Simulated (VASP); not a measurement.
Given:

```xyz
24
Lattice="3.9036 0.0000 0.0000 0.0000 5.5205 0.0000 0.0000 0.0000 30.7804" Properties=species:S:1:pos:R:3 pbc="T T T"
Ca     0.0000     0.0000     8.5589
Ca     1.9518     2.7602    10.5107
Ca     0.0000     0.0000    12.4625
Ca     1.9518     2.7602    14.4143
Ca     0.0000     0.0000    16.3661
Ca     1.9518     2.7602    18.3179
Ca     0.0000     0.0000    20.2696
Ca     1.9518     2.7602    22.2214
F      1.9518     1.3801     8.5589
F      0.0000     1.3801    10.5107
F      0.0000     4.1404    10.5107
F      1.9518     4.1404     8.5589
F      1.9518     1.3801    12.4625
F      0.0000     1.3801    14.4143
F      0.0000     4.1404    14.4143
F      1.9518     4.1404    12.4625
F      1.9518     1.3801    16.3661
F      0.0000     1.3801    18.3179
F      0.0000     4.1404    18.3179
F      1.9518     4.1404    16.3661
F      1.9518     1.3801    20.2696
F      0.0000     1.3801    22.2214
F      0.0000     4.1404    22.2214
F      1.9518     4.1404    20.2696
```

Calculation: PBE GGA, VASP's PBE PAW potentials (set 64) (plane waves; VASP). Numerical set-up: PREC = Normal, LREAL = Auto, EDIFF = 1E-5, 450 eV cut-off, 5×4×1 Γ-centred mesh, Gaussian smearing of 0.050 eV, potentials Ca_sv F.

**Question.** The ions are relaxed. What does this cell relax into?

**Answer.** 
```xyz
24
Lattice="3.9036 0.0000 0.0000 0.0000 5.5205 0.0000 0.0000 0.0000 30.7804" Properties=species:S:1:pos:R:3 pbc="T T T"
Ca     0.0000     0.0000     8.7233
Ca     1.9518     2.7602    10.4020
Ca     0.0000     0.0000    12.4937
Ca     1.9518     2.7602    14.3895
Ca     0.0000     0.0000    16.3909
Ca     1.9518     2.7602    18.2867
Ca     0.0000     0.0000    20.3783
Ca     1.9518     2.7602    22.0570
F      1.9518     1.3088     8.5390
F      0.0000     1.3885    10.5187
F      0.0000     4.1319    10.5187
F      1.9518     4.2117     8.5390
F      1.9518     1.3822    12.4463
F      0.0000     1.3803    14.4197
F      0.0000     4.1402    14.4197
F      1.9518     4.1383    12.4463
F      1.9518     1.3800    16.3606
F      0.0000     1.3781    18.3340
F      0.0000     4.1424    18.3340
F      1.9518     4.1405    16.3606
F      1.9518     1.3717    20.2617
F      0.0000     1.4515    22.2414
F      0.0000     4.0690    22.2414
F      1.9518     4.1488    20.2617
```

**Question.** How much energy does the relaxation gain?

**Answer.** The energy (σ→0) changes by -14.7 meV/atom, in 9 ionic steps.

The cell is a thin slab with vacuum, built from CaF2 (fluorite): (110) face.
